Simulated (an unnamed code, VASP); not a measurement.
# Ni (100): VASP beside the unnamed code, part 2 of 2

Wanted: the spread between two codes on one cell, functional and k mesh. The cell is taken from a series of runs on this material, whose earlier steps may have relaxed, scaled, displaced or heated it; both programs get it as it stands.

VASP 6.6.1 and the unnamed code.

So far: The starting structure; the unnamed code: relaxation of the atoms, PBE.

## (3) VASP: relaxation of the atoms, PBE

Level of this step: PBE, spin-polarised from a ferromagnetic start; plane waves and PAW (Ni) (VASP).

The same cell, functional, mesh and smearing now go to VASP, with its own data sets.

Lines of VASP's logs that name or quote its potential files are left out.

The input, INCAR:

```
SYSTEM = Ni
PREC = Accurate
ENCUT = 520
EDIFF = 1E-07
NELM = 200
ISMEAR = -1
SIGMA = 0.1
LREAL = .FALSE.
ALGO = Normal
GGA = PE
NBANDS = 49
ISPIN = 2
MAGMOM = 0.76 0.68 0.67 0.65 0.67 0.68 0.76
LASPH = .TRUE.
LMAXMIX = 4
LORBIT = 11
LWAVE = .FALSE.
LCHARG = .FALSE.
ISIF = 2
LDIPOL = .TRUE.
IDIPOL = 3
DIPOL = 0.5 0.5 0.5
LVHAR = .TRUE.
IBRION = 2
NSW = 80
EDIFFG = -0.01
GGA_COMPAT = .FALSE.
NELMIN = 4
NELMDL = -8
KPAR = 2
```

The input, POSCAR:

```
Ni
1.0
    2.4890158698      0.0000000000      0.0000000000
    0.0000000000      2.4890158698      0.0000000000
    0.0000000000      0.0000000000     28.5600000000
Ni
7
Direct
    0.0000000000      0.0000000000      0.3151260504
    0.5000000000      0.5000000000      0.3767507003
    0.0000000000      0.0000000000      0.4383753501
    0.5000000000      0.5000000000      0.5000000000
    0.0000000000      0.0000000000      0.5616246499
    0.5000000000      0.5000000000      0.6232492997
    0.0000000000      0.0000000000      0.6848739496
```

The input, KPOINTS:

```
Automatic mesh
0
Gamma
16 16 1
0 0 0
```

The projector-augmented-wave data sets are Ni (PBE family, release 64).

The run is started by

```
$ mpirun -np 2 vasp_std
```

Numbers of over 12 decimals in the logs are rounded to 6 here.

The log of the run:

```text
[banner, memory and clock lines left out]
running    2 mpi-ranks, on    1 nodes
 distrk:  each k-point on    1 cores,    2 groups
 distr:  one band on    1 cores,    1 groups

 POSCAR found type information on POSCAR Ni
 POSCAR found :  1 types and       7 ions
 LDA part: xc-table for (Slater+PW92), standard interpolation
 POSCAR, INCAR and KPOINTS ok, starting setup
 FFT: planning ... GRIDC
 FFT: planning ... GRID_SOFT
 FFT: planning ... GRID
 WAVECAR not read
 entering main loop
       N       E                     dE             d eps       ncg     rms          rms(c)
DAV:   1     0.517262976119E+03    0.51726E+03   -0.31205E+04  8836   0.163E+03
DAV:   2    -0.734203604195E+00   -0.51800E+03   -0.49274E+03  8844   0.345E+02
DAV:   3    -0.426921785895E+02   -0.41958E+02   -0.39305E+02  9613   0.136E+02
DAV:   4    -0.434955432095E+02   -0.80336E+00   -0.80092E+00  9738   0.209E+01
DAV:   5    -0.435148566406E+02   -0.19313E-01   -0.19313E-01 13738   0.202E+00
DAV:   6    -0.435150054726E+02   -0.14883E-03   -0.14883E-03 11955   0.201E-01
DAV:   7    -0.435150105007E+02   -0.50281E-05   -0.50281E-05 13482   0.308E-02
DAV:   8    -0.435150106177E+02   -0.11704E-06   -0.11692E-06  9194   0.448E-03    0.251E+01
DAV:   9    -0.492478104396E+02   -0.57328E+01   -0.94069E+01  9969   0.142E+02    0.397E+01
DAV:  10    -0.506338882715E+02   -0.13861E+01   -0.10941E+02 10065   0.146E+02    0.351E+01
DAV:  11    -0.385829700244E+02    0.12051E+02   -0.11949E+01 11835   0.575E+01    0.171E+01
DAV:  12    -0.394530673094E+02   -0.87010E+00   -0.18087E+01 10561   0.846E+01    0.257E+01
DAV:  13    -0.396596935158E+02   -0.20663E+00   -0.16292E+01 11654   0.641E+01    0.257E+01
DAV:  14    -0.368802555922E+02    0.27794E+01   -0.97463E+00  9900   0.473E+01    0.968E+00
[...]
DAV:  39    -0.367587308723E+02   -0.14542E-05   -0.45344E-07  6932   0.639E-03    0.474E-03
DAV:  40    -0.367587363223E+02   -0.54500E-05   -0.15901E-07  6702   0.323E-03    0.233E-03
DAV:  41    -0.367587465697E+02   -0.10247E-04   -0.85187E-08  6126   0.237E-03    0.234E-03
DAV:  42    -0.367587478393E+02   -0.12696E-05   -0.33989E-08  5826   0.312E-03    0.138E-03
DAV:  43    -0.367587487516E+02   -0.91223E-06   -0.21892E-08  5902   0.768E-04    0.123E-03
DAV:  44    -0.367587494438E+02   -0.69224E-06   -0.14452E-08  5930   0.109E-03    0.126E-03
DAV:  45    -0.367587496994E+02   -0.25565E-06   -0.68669E-09  5748   0.896E-04    0.135E-03
DAV:  46    -0.367587497451E+02   -0.45633E-07   -0.37666E-09  5509   0.951E-04
   1 F= -.36758750E+02 E0= -.36557727E+02  d E =-.367587E+02  mag=     4.5325
[...]
8 F= -.36778587E+02 E0= -.36580570E+02  d E =-.292005E-03  mag=     4.5268
[...]
9 F= -.36778784E+02 E0= -.36580926E+02  d E =-.488517E-03  mag=     4.5237
[...]
10 F= -.36778795E+02 E0= -.36580975E+02  d E =-.499644E-03  mag=     4.5229
[...]
11 F= -.36778755E+02 E0= -.36581123E+02  d E =0.400753E-04  mag=     4.5223
 trial-energy change:    0.000040  1 .order    0.000046   -0.000114    0.000206
 step:   1.6042(harm=  1.4974)  dis= 0.00132  next Energy=   -36.778817 (dE=-0.222E-04)
 bond charge predicted
       N       E                     dE             d eps       ncg     rms          rms(c)
DAV:   1    -0.367787484847E+02    0.64323E-05   -0.56651E-02  8965   0.100E+00    0.651E-02
DAV:   2    -0.367794891178E+02   -0.74063E-03   -0.26948E-03 13245   0.704E-01    0.522E-01
DAV:   3    -0.367788457786E+02    0.64334E-03   -0.31493E-03  9677   0.797E-01    0.123E-01
DAV:   4    -0.367788721327E+02   -0.26354E-04   -0.40804E-04  9910   0.387E-01    0.128E-01
DAV:   5    -0.367788219374E+02    0.50195E-04   -0.15028E-04  9681   0.277E-01    0.443E-02
DAV:   6    -0.367788167808E+02    0.51566E-05   -0.30972E-05 10402   0.117E-01    0.219E-02
DAV:   7    -0.367788066188E+02    0.10162E-04   -0.93961E-06 10032   0.560E-02    0.180E-02
DAV:   8    -0.367788035867E+02    0.30321E-05   -0.44515E-06 10071   0.309E-02    0.576E-03
DAV:   9    -0.367788041888E+02   -0.60216E-06   -0.45842E-07  8523   0.931E-03    0.213E-03
DAV:  10    -0.367788047265E+02   -0.53763E-06   -0.91931E-08  5755   0.387E-03    0.147E-03
DAV:  11    -0.367788052768E+02   -0.55039E-06   -0.43900E-08  5697   0.222E-03    0.823E-04
DAV:  12    -0.367788060776E+02   -0.80079E-06   -0.14811E-08  5641   0.986E-04    0.268E-04
DAV:  13    -0.367788069753E+02   -0.89766E-06   -0.79629E-09  5702   0.750E-04    0.260E-04
DAV:  14    -0.367788079247E+02   -0.94944E-06   -0.26829E-09  5746   0.367E-04    0.191E-04
DAV:  15    -0.367788099256E+02   -0.20008E-05   -0.62343E-09  5892   0.506E-04    0.229E-04
DAV:  16    -0.367788129764E+02   -0.30508E-05   -0.14007E-08  6127   0.430E-04    0.118E-04
DAV:  17    -0.367788148428E+02   -0.18665E-05   -0.67358E-09  5910   0.267E-04    0.155E-04
DAV:  18    -0.367788164937E+02   -0.16508E-05   -0.63383E-09  5874   0.238E-04    0.197E-04
DAV:  19    -0.367788171321E+02   -0.63846E-06   -0.19173E-09  5703   0.283E-04    0.486E-05
DAV:  20    -0.367788173484E+02   -0.21624E-06   -0.41870E-10  5602   0.944E-05    0.403E-05
DAV:  21    -0.367788175128E+02   -0.16446E-06   -0.65665E-10  5394   0.993E-05    0.256E-05
DAV:  22    -0.367788174955E+02    0.17306E-07   -0.16198E-10  5411   0.481E-05
  12 F= -.36778817E+02 E0= -.36581070E+02  d E =-.225397E-04  mag=     4.5227
 curvature:  -1.08 expect dE=-0.930E-06 dE for cont linesearch -0.101E-06
 trial: gam= 0.00000 g(F)=  0.863E-06 g(S)=  0.000E+00 ort =-0.192E-05 (trialstep = 0.368E+01)
 search vector abs. value=  0.863E-06
 reached required accuracy - stopping structural energy minimisation
```

OUTCAR, selected parts (step 3):

```text
ion  position               nearest neighbor table
   1  0.000  0.000  0.315-   2 2.49   2 2.49   2 2.49   2 2.49
   2  0.500  0.500  0.377-   3 2.49   3 2.49   3 2.49   3 2.49   1 2.49   1 2.49   1 2.49   1 2.49

  LATTYP: Found a simple tetragonal cell.
 ALAT       =     2.4890158698
 C/A-ratio  =    11.4744145855

 Subroutine GETGRP returns: Found 16 space group operations
 (whereof 16 operations were pure point group operations)

The static configuration has the point symmetry D_4h.

 Found     45 irreducible k-points:

   k-points           NKPTS =     45   k-points in BZ     NKDIM =     45   number of bands    NBANDS=     49

   dimension x,y,z NGX =    20 NGY =   20 NGZ =  216
   dimension x,y,z NGXF=    40 NGYF=   40 NGZF=  432

   ENCUT  =  520.0 eV  38.22 Ry    6.18 a.u.   4.63  4.63 53.10*2*pi/ulx,y,z

   NELECT =      70.0000    total number of electrons

 k-points in reciprocal lattice and weights: Automatic mesh
   0.00000000  0.00000000  0.00000000       0.004
   0.06250000  0.00000000  0.00000000       0.016
   0.12500000  0.00000000  0.00000000       0.016
   0.18750000  0.00000000  0.00000000       0.016
   0.25000000  0.00000000  0.00000000       0.016
   0.31250000  0.00000000  0.00000000       0.016
   0.37500000  0.00000000  0.00000000       0.016
   0.43750000  0.00000000  0.00000000       0.016
   0.50000000  0.00000000  0.00000000       0.008
[...]
0.50000000  0.43750000  0.00000000       0.016
   0.50000000  0.50000000  0.00000000       0.004

 dipolmoment           0.000000      0.000000     -0.000000 electrons x Angstroem

 average (electrostatic) potential at core
       1 -89.7786       2 -90.1111       3 -90.0553       4 -90.0505       5 -90.0553
       6 -90.1111       7 -89.7786

 E-fermi :   1.3035

 spin component 1
 k-point     1 :       0.0000    0.0000    0.0000
  band No.  band energies     occupation
    ...
     37       0.7113      0.99733
     38       0.7569      0.99579
     39       0.8098      0.99287
     40       0.8098      0.99287
     41       0.9961      0.95581
     42       2.4253      0.00001
     43       3.3756      0.00000
     44       6.0059      0.00000
     45       6.2160      0.00000
     46       6.8858      0.00000
    ...

 k-point     2 :       0.0625    0.0000    0.0000
  band No.  band energies     occupation
    ...
     36       0.6035      0.99909
     37       0.6812      0.99802
     38       0.6826      0.99799
     39       0.7497      0.99608
     40       0.8166      0.99237
     41       1.3159      0.46901
     42       2.6629      0.00000
     43       3.6430      0.00000
     44       6.1020      0.00000
     45       6.3178      0.00000
    ...

 k-point     3 :       0.1250    0.0000    0.0000
  band No.  band energies     occupation
    ...
     36       0.6224      0.99890
     37       0.6771      0.99810
     38       0.7033      0.99753
     39       0.7767      0.99487
     40       0.8069      0.99308
     41       1.8493      0.00424
     42       3.2191      0.00000
     43       4.2932      0.00000
     44       6.3895      0.00000
     45       6.6239      0.00000
    ...

 k-point     4 :       0.1875    0.0000    0.0000
  band No.  band energies     occupation
    ...
     36       0.5846      0.99925
     37       0.7157      0.99721
     38       0.7654      0.99542
     39       0.7856      0.99440
     40       1.1191      0.86339
     41       2.4514      0.00001
     42       3.9251      0.00000
     43       5.1345      0.00000
     44       6.8653      0.00000
     45       7.1352      0.00000
    ...

 k-point     5 :       0.2500    0.0000    0.0000
  band No.  band energies     occupation
    ...
     35       0.5320      0.99955
     36       0.6142      0.99899
     37       0.6843      0.99796
     38       0.7493      0.99610
     39       0.7632      0.99552
     40       1.5743      0.06248
     41       3.0943      0.00000
     42       4.7039      0.00000
     43       6.0654      0.00000
     44       7.5157      0.00000
    ...

 k-point     6 :       0.3125    0.0000    0.0000
  band No.  band energies     occupation
    ...
     35       0.5858      0.99924
     36       0.6536      0.99850
     37       0.7133      0.99727
     38       0.7533      0.99594
     39       0.7690      0.99525
     40       2.0497      0.00057
     41       3.7169      0.00000
     42       5.3958      0.00000
     43       6.8660      0.00000
     44       7.0414      0.00000
    ...

  Total       -1.4686981     -1.4686981     -0.0212284      0.0000000      0.0000000      0.0000000
  in kB      -13.2993240    -13.2993240     -0.1922269      0.0000000      0.0000000      0.0000000
  external PRESSURE =      -8.9302916 kB  Pullay stress =       0.0000000 kB

  energy-cutoff  :      520.00
  volume of cell :      176.93
      direct lattice vectors                 reciprocal lattice vectors
     2.489015870  0.000000000  0.000000000     0.401765217  0.000000000  0.000000000
     0.000000000  2.489015870  0.000000000     0.000000000  0.401765217  0.000000000
     0.000000000  0.000000000 28.560000000     0.000000000  0.000000000  0.035014006

 POSITION                                       TOTAL-FORCE (eV/Angst)
 -----------------------------------------------------------------------------------
      0.00000      0.00000      9.04738        -0.000000      0.000000      0.000628
      1.24451      1.24451     10.74602         0.000000      0.000000      0.000981
      0.00000      0.00000     12.51941         0.000000     -0.000000     -0.002755
      1.24451      1.24451     14.28000         0.000000     -0.000000      0.000000
      0.00000      0.00000     16.04059        -0.000000     -0.000000      0.002755
      1.24451      1.24451     17.81398         0.000000     -0.000000     -0.000981
      0.00000      0.00000     19.51262         0.000000      0.000000     -0.000628
 -----------------------------------------------------------------------------------
    total drift:                               -0.000000      0.000000     -0.000000

  FREE ENERGIE OF THE ION-ELECTRON SYSTEM (eV)
  ---------------------------------------------------
  free  energy   TOTEN  =       -36.7788174955 eV

  energy  without entropy=      -36.3833221976  energy(sigma->0) =      -36.58106985

 reached required accuracy - stopping structural energy minimisation

 vacuum level on the upper side and lower side of the slab         6.191         6.191

 total charge
# of ion       s       p       d       tot
------------------------------------------
    1        0.479   0.351   8.324   9.153
    2        0.499   0.507   8.316   9.322
    3        0.495   0.492   8.313   9.301
    4        0.496   0.495   8.315   9.306
    5        0.495   0.492   8.313   9.301
    6        0.499   0.507   8.316   9.322
    7        0.479   0.351   8.324   9.153
--------------------------------------------------
tot          3.441   3.195  58.221  64.857

 magnetization (x)
# of ion       s       p       d       tot
------------------------------------------
    1       -0.002  -0.017   0.747   0.727
    2       -0.007  -0.024   0.673   0.642
    3       -0.007  -0.024   0.661   0.630
    4       -0.006  -0.024   0.642   0.613
    5       -0.007  -0.024   0.661   0.630
    6       -0.007  -0.024   0.673   0.642
    7       -0.002  -0.017   0.747   0.727
--------------------------------------------------
tot         -0.037  -0.154   4.803   4.612

[... 6 further parts left out ...]
```

CONTCAR:

```
Ni
   1.00000000000000
     2.4890158697999998    0.0000000000000000    0.0000000000000000
     0.0000000000000000    2.4890158697999998    0.0000000000000000
     0.0000000000000000    0.0000000000000000   28.5599999999999987
  Ni
     7
Direct
     0.0000000000000000    0.0000000000000000    0.3167851874684529
     0.5000000000000000    0.5000000000000000    0.3762613554962105
     0.0000000000000000    0.0000000000000000    0.4383546588034273
     0.5000000000000000    0.5000000000000000    0.5000000000000000
     0.0000000000000000    0.0000000000000000    0.5616453411965727
     0.5000000000000000    0.5000000000000000    0.6237386445037895
     0.0000000000000000    0.0000000000000000    0.6832148125315544
```

The run keeps the 16 symmetry operations of its start, so it cannot find a distortion of lower symmetry.

## (4) Side by side

Known differences besides the potentials themselves: VASP starts from the moments at which the unnamed code ended; the data sets hold 126 valence electrons in the unnamed code (on its default PAW (the set named soft_2) files) and 70 in VASP; the cutoff is 420 eV in the unnamed code and 520 eV in VASP; site moments are counted in spheres of each program's own size. Total energies have different zeros and are not compared.

The two programs side by side:

```tsv
quantity	unnamed code	VASP	difference
volume (Å³)	176.93	176.93	+0.00 %
edge a after relaxation, in the typed setting (Å)	2.489	2.489	+0.00 %
edge c after relaxation, in the typed setting (Å)	28.560	28.560	+0.00 %
total moment (μB)	4.61	4.52	+0.09
moment on Ni1 (μB)	0.76	0.73	+0.04
moment on Ni7 (μB)	0.76	0.73	+0.04
moment on Ni6 (μB)	0.69	0.64	+0.04
moment on Ni2 (μB)	0.69	0.64	+0.04
moment on Ni5 (μB)	0.67	0.63	+0.04
moment on Ni3 (μB)	0.67	0.63	+0.04
moment on Ni4 (μB)	0.65	0.61	+0.04
```

Where the cell holds vacuum, a pressure given here is an average over it and none of the material.

## (5) Results

```json
{"difference in total moment (relaxation of the atoms, PBE)": "0.091 μB"}
```

In words: The difference in total moment is 0.091 μB (relaxation of the atoms, PBE). The data sets hold unlike numbers of valence electrons (126 in the unnamed code and 70 in VASP), so part of the differences may come from the potentials. How closely two codes agree says nothing of how well the functional describes the real material.

[Lines on the potential files, build, host, timing and source positions are cut from VASP's logs without a mark.]

[Logs are printed without paths, hosts, clocks, repeated set-up lines and the standing remarks that a program may print on its own settings, such as how far it seeks lower states.]

[Hosts, paths, dates, database ids (printed as entryN), source tags and the programs' standing remarks are cut or masked in the printed files.]

[VASP runs that did not converge can be left out without a line of their own.]
